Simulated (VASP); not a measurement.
Input of a VASP 6.6.1 run:

INCAR

```
SYSTEM = B16HN16O
PREC = Accurate
ENCUT = 520
EDIFF = 1E-6
ISMEAR = 0
SIGMA = 0.02
LREAL = Auto
LASPH = .TRUE.
NELM = 150
ALGO = Fast
ISIF = 2
LWAVE = .FALSE.
LCHARG = .FALSE.
ISPIN = 2
MAGMOM = 0 0 0 0 0 0 0 0 0 0 0 0 0 0 0 0 0 0 0 0 0 0 0 0 0 0 0 0 0 0 0 0 1 0
LORBIT = 11
GGA = PE
NBANDS = 94
```

The input KPOINTS:

```
regular mesh
0
G
  1 1 1
  0 0 0
```

POSCAR

```
B16HN16O
1.0
   10.0400000000      0.0000000000      0.0000000000
   -5.0200000000      8.6948950000      0.0000000000
    0.0000000000      0.0000000000     12.0000000000
B N O H
16 16 1 1
Direct
    0.0019929420      0.0016229358      0.0803774896
    0.0038562865      0.2514566158      0.0829729729
    0.0036450303      0.5042756060      0.0836668051
    0.0019157836      0.7519550460      0.0800143726
    0.2524959561      0.0021191926      0.0807336924
    0.2527609638      0.2518490660      0.0760912098
    0.2524604296      0.5022321644      0.0750731760
    0.2526262751      0.7526380565      0.0767574453
    0.5027828245      0.0017793034      0.0846056705
    0.5029170512      0.2529053479      0.0835616386
    0.5018511955      0.5016925645      0.0744297723
    0.5017562019      0.7519179015      0.0748197781
    0.7496628449      0.0015140641      0.0839023079
    0.7500850943      0.2517009002      0.1224654423
    0.7498950051      0.5000448198      0.0832483237
    0.7513037109      0.7515111812      0.0758289542
    0.1685569185      0.0852031622      0.0790527031
    0.1691970066      0.3351628955      0.0758439056
    0.1691516954      0.5858392499      0.0765578175
    0.1685648581      0.8352000986      0.0792076120
    0.4184931317      0.0851702891      0.0847851211
    0.4184578330      0.3352264050      0.0753417906
    0.4182984459      0.5850667483      0.0736361916
    0.4184701232      0.8350603596      0.0762984648
    0.6670927439      0.0826623301      0.0930509471
    0.6670758867      0.3362017763      0.0904794697
    0.6683007038      0.5852846163      0.0752245747
    0.6682878998      0.8348899457      0.0754386851
    0.9186656363      0.0854568142      0.0845809572
    0.9214764670      0.3365609208      0.0884535575
    0.9186839799      0.5851053264      0.0832789649
    0.9184254493      0.8351441390      0.0787170649
    0.7843160292      0.2781773237      0.2490483946
    0.8175722966      0.2082125338      0.2766203268
```

Potentials or basis: VASP PAW PBE potentials, release 64 (B, N, O, H).

Run with:

```console
$ cat potpaw_PBE.64/B/POTCAR potpaw_PBE.64/N/POTCAR potpaw_PBE.64/O/POTCAR potpaw_PBE.64/H/POTCAR > POTCAR
$ mpirun -np 1 vasp_gam > vasp.out
```

Q: Predict the site moments.

A: B -0.00, -0.01, +0.00; N +0.01, +0.03, +0.00, +0.04, +0.29; O +0.28; H -0.00 μB.

Q: Estimate the band gap on the k mesh.

A: 0.36 eV, direct.

Q: What does it give for the largest force?

A: 0.117 eV/Å.

Q: Predict the net moment.

A: 1.00 μB per cell.

Forces in eV/Å, atoms in the order of the input:
```
B    0.002 -0.003 -0.008
B    0.011 -0.007  0.006
B   -0.008  0.016 -0.002
B    0.000  0.000 -0.011
B    0.002  0.001 -0.010
B    0.002 -0.002  0.000
B    0.000  0.002 -0.004
B   -0.004  0.001 -0.002
B   -0.006  0.004  0.009
B    0.004 -0.003 -0.004
B    0.001  0.000 -0.012
B    0.001  0.000 -0.004
B    0.002 -0.001 -0.004
B   -0.025  0.006 -0.062
B    0.009 -0.004  0.007
B    0.000 -0.003 -0.007
N   -0.002  0.002  0.006
N   -0.005  0.000 -0.002
N   -0.002 -0.003  0.003
N    0.002 -0.001  0.007
N    0.004 -0.001  0.002
N   -0.004  0.000  0.006
N   -0.001  0.000  0.007
N   -0.001  0.000 -0.002
N   -0.002  0.002  0.004
N    0.001 -0.002 -0.001
N   -0.003  0.002  0.004
N   -0.001 -0.001  0.006
N    0.000  0.005 -0.001
N   -0.005 -0.008  0.007
N    0.006 -0.002 -0.001
N    0.000  0.002  0.008
O   -0.057  0.060 -0.010
H    0.079 -0.061  0.062
```

A hybrid or GW would open this gap; PBE tends to underestimate it.

Run time: the PBE single point behind this (34 atoms in its input) took 6.7 min (wall time) on one MPI rank of Intel Xeon 6975P-C (Granite Rapids). The host was shared with other jobs, which can slow a run.
